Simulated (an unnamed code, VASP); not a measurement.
# BiSb in two plane-wave programs, part 2 of 2

One calculation is typed for both programs; each brings its own data sets. How far apart do they land? The cell is generated by rule, not measured, and may not be a known phase. The cell is taken from a series of runs on this material, whose earlier steps may have relaxed, scaled, displaced or heated it; both programs get it as it stands.

VASP 6.6.1 and the unnamed code.

So far: The structure; VASP: zone-centre phonons, PBEsol.

The structure was built from a prototype and need not be the compound's stable phase.

## (3) the unnamed code: zone-centre phonons, PBEsol

Level of this step: the unnamed code beside VASP: Kohn-Sham DFT, plane waves, PBEsol (unnamed code).

The unnamed code runs on its default PAW (the set named soft_2) files.

The same cell, functional, mesh and smearing now go to the unnamed code, which takes its cutoff from its data sets.

input.yaml

```yaml
crystal:
  lattice:
    - [5.3020965773, 0.0, 0.0]
    - [-2.6510482886, 4.5917503293, 0.0]
    - [0.0, 0.0, 6.3871077809]
  atoms:
    - { symbol: Bi, position: [0.3333333333, 0.6666666667, 0.25] }
    - { symbol: Bi, position: [0.6666666667, 0.3333333333, 0.75] }
    - { symbol: Sb, position: [0.6666666667, 0.3333333333, 0.25] }
    - { symbol: Sb, position: [0.3333333333, 0.6666666667, 0.75] }
kpoints:
  mp_grid: { grid: [10, 10, 6] }
hamiltonian:
  xc: pbesol
scf:
  occupations: { method: methfessel_paxton, width: 0.15 }
output:
  eigenvalues: true
phonons:
  method: dfpt
```

On the command line:

```
dft run input.yaml --threads 4 --pin off --max-ram 7168MiB --backend cpu --events-out ev --progress --plain --runs-dir out
```

Numbers of over 12 decimals in the logs are rounded to 6 here.

The program printed:

```text
zone centre: on kpoints.mp_grid the ground state, and the responses unless they are solved on pairs of k-points, stand on 124 of the mesh's 600 k-points, reduced under 4 symmetry operations, with k and −k counted as one. Each operation leaves every solved displacement unchanged or reverses it
Engine: dft, x86_64-unknown-linux-gnu
Pseudopotentials: kind: paw
Pseudopotential: Bi, paw, valence charge 15, recommended cutoff 420 eV (normal), Bi.paw
Pseudopotential: Sb, paw, valence charge 15, recommended cutoff 420 eV (normal), Sb.paw
Functional definition: PBEsol
  exchange = pbesol_x
  correlation = pbesol_c
Crystal: 4 atoms, lattice volume = 155.500 Å³
Basis set: ecut = 420 eV, 3039 PW (Γ), exchange–correlation on 72×72×96 points (8 copies of the dense FFT grid, shifted against one another)
Bands: 36, of which v1, the nominal top of the filled ones, is band 30 counted from 1 (29 counted from 0)
Symmetry: 24 space group operations
k-points: 124 of 600 (irreducible under 4 space group operations, time reversal used)
Non-local potential: Bi, projectors of the file, l = 0: 2, l = 1: 2, l = 2: 2, l = 3: 2
Non-local potential: Sb, projectors of the file, l = 0: 2, l = 1: 2, l = 2: 2, l = 3: 2
PAW form: soft (Blöchl's): semilocal exchange-correlation on the pseudo side does not see the compensation charge
PAW frozen core: Bi, regenerated for the run's functional, and the local potential with it (the file was generated under x = pbe(κ = 0.804, μ = 0.219515), c = pbe(β = 0.066725))
PAW frozen core: Sb, regenerated for the run's functional, and the local potential with it (the file was generated under x = pbe(κ = 0.804, μ = 0.219515), c = pbe(β = 0.066725))
PAW one-centre angular grid: Bi, 590 points (default); XC on 64 Gauss nodes
PAW one-centre angular grid: Sb, 590 points (default); XC on 64 Gauss nodes
Initial density: superposition of atomic densities (neutral atoms: chi_scale 0, normalization atom), corrected by the library's trained network
Initial wavefunctions: pseudopotential atomic-orbital guess
Functional: x = pbesol(κ = 0.804, μ = 0.123457), c = pbesol(β = 0.046)
SCF iter   1: F=—  HF=-37299.462702 eV  |F-HF|=—  |Δ(HF+E_count)|=         —  Δρ=2.05e-3  dr2=5.64e-3  ethr=1.77e-3  ⟨swp⟩=6.8  Hψ=18798  notcnv=0
preconditioner: auto → LDOS  [metal: Δε(μ)=0.022 eV  Ē_g=7.786 eV  σ=0.150 eV  W_gap=0.12  n_scr=22 (ndim 8)  ℏωp=13.3 eV  f_vac=0.129  D(μ)=2.32/eV (n_scr^D=8)  β→1.0]
SCF iter   2: F=—  HF=-37299.460525 eV  |F-HF|=—  |Δ(HF+E_count)|=   2.18e-3  S|Δr|=    0.00e0  Δρ=6.18e-4  dr2=7.41e-4  ethr=9.40e-6  ⟨swp⟩=2.0  Hψ=9226  notcnv=0
SCF iter   3: F=—  HF=-37299.460299 eV  |F-HF|=—  |Δ(HF+E_count)|=   2.26e-4  S|Δr|=    0.00e0  Δρ=2.66e-4  dr2=1.03e-4  ethr=1.24e-6  ⟨swp⟩=2.0  Hψ=8097  notcnv=0
SCF iter   4: F=—  HF=-37299.460286 eV  |F-HF|=—  |Δ(HF+E_count)|=   1.25e-5  S|Δr|=    0.00e0  Δρ=6.79e-5  dr2=1.96e-5  ethr=1.72e-7  ⟨swp⟩=2.0  Hψ=8087  notcnv=0
SCF iter   5: F=—  HF=-37299.460281 eV  |F-HF|=—  |Δ(HF+E_count)|=   5.91e-6  S|Δr|=    0.00e0  Δρ=2.21e-5  dr2=1.57e-6  ethr=3.27e-8  ⟨swp⟩=2.0  Hψ=5116  notcnv=0
SCF iter   6: F=—  HF=-37299.460287 eV  |F-HF|=—  |Δ(HF+E_count)|=   6.88e-6  S|Δr|=    0.00e0  Δρ=1.82e-6  dr2=1.23e-8  ethr=2.61e-9  ⟨swp⟩=3.0  Hψ=8626  notcnv=0
SCF iter   7: F=—  HF=-37299.460287 eV  |F-HF|=—  |Δ(HF+E_count)|=   1.08e-8  S|Δr|=    0.00e0  Δρ=6.29e-7  dr2=7.00e-10  ethr=2.05e-11  ⟨swp⟩=2.0  Hψ=6908  notcnv=0
SCF iter   8: F=—  HF=-37299.460287 eV  |F-HF|=—  |Δ(HF+E_count)|=  7.57e-10  S|Δr|=    0.00e0  Δρ=2.00e-7  dr2=6.79e-11  ethr=1.17e-12  ⟨swp⟩=2.2  Hψ=6942  notcnv=0
SCF iter   9: F=-37299.460287 eV  HF=-37299.460287 eV  |F-HF|=0.00e0  |Δ(HF+E_count)|=  3.64e-11  S|Δr|=    0.00e0  Δρ=4.08e-8  dr2=3.23e-12  ethr=1.00e-12  ⟨swp⟩=9.9  Hψ=23981  notcnv=0
SCF 1 converged in 9 iterations: F = -37299.460287 eV  dr2 = 3.23e-12
  greatest PAW one-centre occupation: 0.996 electrons in one spin orbital (limit 2), on the Sb atom at site 3 (counted from 0), in its partial waves of l = 2
DFPT response loops at Γ: preconditioner auto → Kerker (q_TF=auto, 2.328 Å⁻¹) (partly filled bands, converged f_vac=0.137); β = 1.00, the filter's whole step (`scf.mixing.beta` (0.50) is not read by the response loops under this deck's `scf.mixing.preconditioner`; to damp them name `kerker` or `kerker_dos`, under which they read `scf.mixing.beta`, and type it under 1.00, their step now; both keys bind the ground state too); Broyden in place of MSR1
SCF converged after 9 iterations
Stability not checked: this state was not tested for a lower state beside it, because cold or Methfessel-Paxton smearing, or corrected tetrahedra, fill the levels in a way that the test cannot read (fill_not_monotonic; see scf.lower_state_search)
Free energy (F): -37299.460287 eV
Harris-Foulkes:  -37299.460287 eV  (|F-HF|=0.00e0)
Internal energy: -37299.458796 eV  (E = F + TS)
E sigma→0 (E₀):  -37299.459915 eV
Entropy (-TS):   -0.001491 eV (-0.373 meV/atom)
Fermi energy:    7.716006 eV
--- Per-component energies (eV) ---
  E_band       = -689.857251
  E_kinetic    = 1019.511878
  E_local      = -7338.037004  (includes V_loc(G=0)·N_el)
  E_nonlocal   = 1851.539112
  E_hartree    = 2909.618719
  E_xc         = -574.879321
  E_vxc        = -480.555931  (∫ρ·V_xc dr)
  E_paw        = -30017.504783  (= ΣΔE_a)
  E_vpaw       = -1561.551710  (= ΣTr[D̂ρ^β])
  E_aug_tail   = -0.000923  (compensation charges beyond the density's cutoff)
  E_ewald      = -5150.549693
  E_core_change = 0.843218  (= ΣΔE_core)
  E_smearing   = -0.001491  (= −TS)
  E_closure    = 0.000000  (closes the sum)
  Σ components = -37299.460287   (vs F -37299.460287, Δ=0.00e0)
--- Band table (eV; the first three rows and the last of 124) ---
  k-point 0: bands = [... 26 lower, 4.1830, 5.9702, 5.9938, 5.9938, 7.7522, 7.7522, 9.9060, 9.9060, ... 2 higher]
  k-point 1: bands = [... 26 lower, 4.2734, 5.8203, 5.8203, 6.4931, 7.8474, 7.8474, 9.6582, 9.6582, ... 2 higher]
  k-point 2: bands = [... 26 lower, 4.5348, 5.4059, 5.4059, 7.6121, 7.9660, 8.1274, 8.1274, 9.1232, ... 2 higher]
  k-point 123: bands = [... 26 lower, 6.6470, 6.6470, 6.7964, 6.7964, 7.9022, 7.9022, 8.7581, 8.7581, ... 2 higher]
--- Phonons (Γ-DFPT): 4 representative perturbations + reference, on 124 of 600 k-points (Σ response iterations 12) ---
  k mesh reduced under 4 symmetry operations, with k and −k counted as one. Each operation leaves every solved displacement unchanged or reverses it
  ASR residual: 4.418e-5 → 0.000e0 eV/Å²; symmetrization residual: 9.805e-5 eV/Å²
  ASR residual per site (eV/Å²): 4.42e-5 4.42e-5 4.42e-5 4.42e-5
  Γ frequencies (cm⁻¹): -81.07 -16.71 -16.71 0.00 0.00 0.00 40.12 94.63 94.63 100.06 118.58 118.58
  non-analytic LO–TO correction: not included (Born effective charges unavailable; polar crystals: no LO–TO splitting at Γ)
```

The job ended after 50 s (4 threads of Intel Xeon 6975P-C (Granite Rapids), shared host; peak memory 2.6 GiB).

The column dr2 measures how far the density is from self-consistency, as an energy; F and HF (Harris–Foulkes) agree once it is small.

## (4) Comparison

Known differences besides the potentials themselves: the data sets hold 60 valence electrons in the unnamed code (on its default PAW (the set named soft_2) files) and 40 in VASP; the cutoff is 420 eV in the unnamed code and 500 eV in VASP; the unnamed code makes its cores anew for this functional, VASP keeps those of its PBE data sets. Total energies have different zeros and are not compared.

Both answers:

```csv
quantity,unnamed code,VASP,difference
"optical mode 1 (imaginary, printed as negative) (cm⁻¹)",-81.1,-79.8,-1.3
"optical mode 2 to 3 (imaginary, printed as negative) (cm⁻¹)",-16.7,-16.9,+0.1
optical mode 4 (cm⁻¹),40.1,41.1,-0.9
optical mode 5 to 6 (cm⁻¹),94.6,94.8,-0.19 %
optical mode 7 (cm⁻¹),100.1,101.0,-0.95 %
optical mode 8 to 9 (cm⁻¹),118.6,118.8,-0.20 %
```

Modes are paired by rising frequency, not by their patterns, so a pair may set unlike modes beside each other; they are those without the splitting of longitudinal modes.

## (5) Summary of results

| Property | Result |
| --- | --- |
| r.m.s. difference of the optical zone-centre modes, each program's sorted by frequency (zone-centre phonons, PBEsol) | 0.64 cm⁻¹ |
| difference in optical mode 7 (zone-centre phonons, PBEsol) | -0.9 % |

What this shows: The r.m.s. difference of the optical zone-centre modes, each program's sorted by frequency is 0.64 cm⁻¹ (zone-centre phonons, PBEsol). The data sets hold unlike numbers of valence electrons (60 in the unnamed code and 40 in VASP), so part of the differences may come from the potentials. Among the rows given in per cent, the largest difference of the zone-centre phonons, PBEsol pair is in optical mode 7, -0.9 %. Such differences can come from data sets, numerical settings and the points named under the comparisons, not from the functional's error against experiment.

[Lines on the potential files, build, host, timing and source positions are cut from VASP's logs without a mark.]

[Logs are printed without paths, hosts, clocks, repeated set-up lines and the standing remarks that a program may print on its own settings, such as how far it seeks lower states.]

[Hosts, paths, dates, database ids (printed as entryN), source tags and the programs' standing remarks are cut or masked in the printed files.]

[VASP runs that did not converge can be left out without a line of their own.]
